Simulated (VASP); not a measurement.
These are RPBE GGA, VASP's PBE PAW potentials (set 64) (plane waves; VASP) values and carry that method's errors.

Input for VASP

### POSCAR
```
CuAu
1
    2.8560000000     0.0000000000     0.0000000000
    0.0000000000     2.8560000000     0.0000000000
    0.0000000000     0.0000000000     3.7434000000
Cu Au
1 1
Direct
  0.0000000000   0.0000000000   0.0000000000
  0.5000000000   0.5000000000   0.5000000000
```

**KPOINTS**
```
Automatic mesh
0
G
11 11 9
0 0 0
```

INCAR:
```
SYSTEM = CuAu
PREC = Accurate
ENCUT = 400
EDIFF = 1E-6
NELM = 100
ALGO = Normal
LREAL = .FALSE.
LASPH = .TRUE.
ISMEAR = 1
SIGMA = 0.1
GGA = RP
LMAXMIX = 6
LWAVE = .FALSE.
LCHARG = .FALSE.
ISIF = 2
```

POTCAR, in this order: Cu Au (PBE.64 set). Program: vasp_std.

What VASP printed:

OSZICAR:
```
       N       E                     dE             d eps       ncg     rms          rms(c)
DAV:   1     0.117981552932E+03    0.11798E+03   -0.97492E+03  3291   0.170E+03
DAV:   2    -0.309181718742E+01   -0.12107E+03   -0.11541E+03  3227   0.297E+02
DAV:   3    -0.679187036325E+01   -0.37001E+01   -0.36443E+01  3955   0.630E+01
DAV:   4    -0.683200664584E+01   -0.40136E-01   -0.40129E-01  3636   0.566E+00
DAV:   5    -0.683328800648E+01   -0.12814E-02   -0.12814E-02  4569   0.110E+00    0.102E+01
DAV:   6    -0.643089791718E+01    0.40239E+00   -0.79145E+00  3206   0.795E+01    0.530E+00
DAV:   7    -0.605324549312E+01    0.37765E+00   -0.28821E+00  3900   0.842E+01    0.508E+00
DAV:   8    -0.601617252456E+01    0.37073E-01   -0.21639E-01  4420   0.111E+01    0.257E+00
DAV:   9    -0.601065908920E+01    0.55134E-02   -0.22899E-02  4876   0.375E+00    0.156E-01
DAV:  10    -0.601027076135E+01    0.38833E-03   -0.34447E-03  4514   0.926E-01    0.837E-02
DAV:  11    -0.601028205156E+01   -0.11290E-04   -0.12933E-04  4819   0.299E-01    0.401E-02
DAV:  12    -0.601027371995E+01    0.83316E-05   -0.24465E-05  4163   0.165E-01    0.257E-03
DAV:  13    -0.601027356592E+01    0.15403E-06   -0.71588E-07  2023   0.885E-03
   1 F= -.60102736E+01 E0= -.60104591E+01  d E =0.556648E-03
```

### OUTCAR
```
------------------------ aborting loop because EDIFF is reached ----------------------------------------
  FORCE on cell =-STRESS in cart. coord.  units (eV):
  Direction    XX          YY          ZZ          XY          YZ          ZX
  --------------------------------------------------------------------------------------
  Total        0.2803000      0.2803000      0.3039656      0.0000000      0.0000000      0.0000000
  in kB       14.7079128     14.7079128     15.9496974      0.0000000      0.0000000      0.0000000
  external PRESSURE =      15.1218410 kB  Pullay stress =       0.0000000 kB
  volume of cell :       30.53
      direct lattice vectors                 reciprocal lattice vectors
     2.856000000  0.000000000  0.000000000     0.350140056  0.000000000  0.000000000
     0.000000000  2.856000000  0.000000000     0.000000000  0.350140056  0.000000000
     0.000000000  0.000000000  3.743400000     0.000000000  0.000000000  0.267136827
 POSITION                                       TOTAL-FORCE (eV/Angst)
 -----------------------------------------------------------------------------------
      0.00000      0.00000      0.00000         0.000000      0.000000      0.000000
      1.42800      1.42800      1.87170         0.000000      0.000000      0.000000
 -----------------------------------------------------------------------------------
    total drift:                               -0.000000      0.000000      0.000000
  FREE ENERGIE OF THE ION-ELECTRON SYSTEM (eV)
  ---------------------------------------------------
  free  energy   TOTEN  =        -6.0102735659 eV

  energy  without entropy=       -6.0108302143  energy(sigma->0) =       -6.01045912
```
(Selected blocks of OUTCAR.)

File OUTCAR:
```
 val. band max:        8.1708069941   @ k =   0.2727   0.1818   0.4444

 cond. band min:       8.2595486678   @ k =   0.0909   0.0000   0.2222


 Fermi energy:         8.2190665768

 k-point     1 :       0.0000    0.0000    0.0000
  band No.  band energies     occupation
      1      -1.1355      2.00000
      2       1.9214      2.00000
      3       2.0791      2.00000
      4       4.2881      2.00000
      5       4.2881      2.00000
      6       5.2489      2.00000
      7       5.5232      2.00000
      8       6.1419      2.00000
      9       6.5511      2.00000
     10       6.7493      2.00000
     11       6.7493      2.00000
     12      10.3621      0.00000
     13      15.8109      0.00000
     14      18.0401      0.00000
     15      18.0401      0.00000

 k-point     2 :       0.0909    0.0000    0.0000
  band No.  band energies     occupation
      1      -0.9509      2.00000
      2       2.0098      2.00000
      3       2.1829      2.00000
      4       4.1769      2.00000
      5       4.3286      2.00000
      6       5.1692      2.00000
      7       5.5511      2.00000
      8       6.1354      2.00000
      9       6.4823      2.00000
     10       6.5053      2.00000
     11       6.7137      2.00000
     12      10.8597      0.00000
     13      15.5740      0.00000
     14      17.0837      0.00000
     15      18.3497      0.00000

 k-point     3 :       0.1818    0.0000    0.0000
  band No.  band energies     occupation
      1      -0.4249      2.00000
      2       2.1935      2.00000
      3       2.5452      2.00000
      4       3.8727      2.00000
      5       4.4442      2.00000
      6       4.9516      2.00000
      7       5.6004      2.00000
      8       6.0652      2.00000
      9       6.1469      2.00000
     10       6.3210      2.00000
     11       6.6109      2.00000
     12      12.0449      0.00000
     13      14.0547      0.00000
     14      16.4030      0.00000
     15      19.2222      0.00000
...
```

Unless said otherwise, spin-orbit coupling is left out, though it shifts the bands of the heavy elements here.

The compound is CuAu in the L1_0 structure. The cell was not relaxed at this level. The run is one of a series of settings (GGA = RP against the base run), some of them coarse on purpose.
